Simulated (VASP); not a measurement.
These are revPBE GGA, VASP's PBE PAW potentials (set 64) (plane waves; VASP) values and carry that method's errors.

The input files of a VASP run:

### INCAR
```
# general
SYSTEM  = Sr
PREC    = Accurate
ENCUT   = 520
LREAL   = .False.
LASPH   = .True.   # aspherical one-centre terms
ICHARG  = 11

# electronic loop
EDIFF   = 1E-7   # SCF stop (eV)
NELM    = 100   # most electronic steps
ALGO    = Normal   # blocked Davidson
LMAXMIX = 4   # l cut-off of mixed one-centre charges

# smearing
ISMEAR  = 0   # Gaussian
SIGMA   = 0.05

# functional
GGA     = RE   # revPBE

# output
LWAVE   = .False.
LCHARG  = .False.
LORBIT  = 11   # lm-projected
```

**POSCAR**
```
Sr
1.0
  0.0000000000   3.0696061524   3.0696061524
  3.0696061524   0.0000000000   3.0696061524
  3.0696061524   3.0696061524   0.0000000000
Sr
1
Direct
  0.0000000000   0.0000000000   0.0000000000
```

KPOINTS:
```
k-points along high-symmetry lines
15
Line-mode
Reciprocal
  0.000000   0.000000   0.000000 ! GAMMA
  0.500000   0.000000   0.500000 ! X

  0.500000   0.000000   0.500000 ! X
  0.625000   0.250000   0.625000 ! U

  0.375000   0.375000   0.750000 ! K
  0.000000   0.000000   0.000000 ! GAMMA

  0.000000   0.000000   0.000000 ! GAMMA
  0.500000   0.500000   0.500000 ! L

  0.500000   0.500000   0.500000 ! L
  0.500000   0.250000   0.750000 ! W

  0.500000   0.250000   0.750000 ! W
  0.500000   0.000000   0.500000 ! X
```

POTCAR, in this order: Sr_sv (PBE.64 set). Program: vasp_std. Read from the step before: CHGCAR.

Output

**OSZICAR**
```
       N       E                     dE             d eps       ncg     rms          rms(c)
DAV:   1     0.376667254681E+02    0.37667E+02   -0.48728E+03  1620   0.948E+02
DAV:   2    -0.488895996950E-01   -0.37716E+02   -0.37401E+02  1782   0.163E+02
DAV:   3    -0.157960412968E+01   -0.15307E+01   -0.15232E+01  2480   0.276E+01
DAV:   4    -0.164127726728E+01   -0.61673E-01   -0.61597E-01  2357   0.475E+00
DAV:   5    -0.164255523666E+01   -0.12780E-02   -0.12775E-02  2525   0.428E-01
DAV:   6    -0.164256599654E+01   -0.10760E-04   -0.10759E-04  2351   0.313E-02
DAV:   7    -0.164256610220E+01   -0.10566E-06   -0.10563E-06  2529   0.237E-03
DAV:   8    -0.164256610276E+01   -0.55763E-09   -0.43670E-09  2313   0.192E-04
   1 F= -.16425661E+01 E0= -.16404081E+01  d E =-.431602E-02
```

### OUTCAR
```
 val. band max:        1.4981736905   @ k =   0.5000   0.3393   0.6607

 cond. band min:       1.5164857815   @ k =   0.5000   0.3214   0.6786



 k-point     1 :       0.0000    0.0000    0.0000
  band No.  band energies     occupation
      1     -35.2555      2.00000
      2     -17.1544      2.00000
      3     -17.1544      2.00000
      4     -17.1544      2.00000
      5      -2.0570      2.00000
      6       3.8209      0.00000
      7       3.8209      0.00000
      8       3.8209      0.00000
      9       5.2084      0.00000

 k-point     2 :       0.0357    0.0000    0.0357
  band No.  band energies     occupation
      1     -35.2554      2.00000
      2     -17.1565      2.00000
      3     -17.1552      2.00000
      4     -17.1552      2.00000
      5      -2.0309      2.00000
      6       3.7791      0.00000
      7       3.8330      0.00000
      8       3.8330      0.00000
      9       5.1614      0.00000

 k-point     3 :       0.0714    0.0000    0.0714
  band No.  band energies     occupation
      1     -35.2548      2.00000
      2     -17.1624      2.00000
      3     -17.1574      2.00000
      4     -17.1574      2.00000
      5      -1.9529      2.00000
      6       3.6621      0.00000
      7       3.8697      0.00000
      8       3.8697      0.00000
      9       5.0237      0.00000

 k-point     4 :       0.1071    0.0000    0.1071
  band No.  band energies     occupation
      1     -35.2540      2.00000
      2     -17.1718      2.00000
      3     -17.1609      2.00000
      4     -17.1609      2.00000
      5      -1.8244      2.00000
      6       3.4898      0.00000
      7       3.9314      0.00000
      8       3.9314      0.00000
      9       4.8080      0.00000

 k-point     5 :       0.1429    0.0000    0.1429
  band No.  band energies     occupation
      1     -35.2528      2.00000
      2     -17.1843      2.00000
      3     -17.1656      2.00000
      4     -17.1656      2.00000
...
```

The density is held fixed in this step, so its total energy and stress have no physical meaning.

The crystal is Sr in the fcc structure. It was relaxed first. It is a metal: the band edges printed at the top of the OUTCAR come only from the k-points sampled along the path, and the small distance between them is no real band gap.
